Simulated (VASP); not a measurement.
Take Fe$_{2}$O$_{3}$ (corundum), without spin-orbit terms, in VASP with PAW potentials, and its band gap.

Q: One run gives 2.61 eV. Which level is it?
A. PBEsol (own cell)
B. PBE+U (U = 5.3 eV on Fe, own cell)
C. r2SCAN (own cell)

A: B, PBE+U (own cell).  The others give 1.50 (r2SCAN (own cell)), 0.38 (PBEsol (own cell)).

Only levels that ran to the end are used. Left out are those held back, those with too coarse a band path, GW runs whose mesh misses a band edge, hybrids' fits of cells that aren't cubic and levels without matching references; a question may draw on a part of the rest.

The compound is Fe2O3 in the corundum structure.
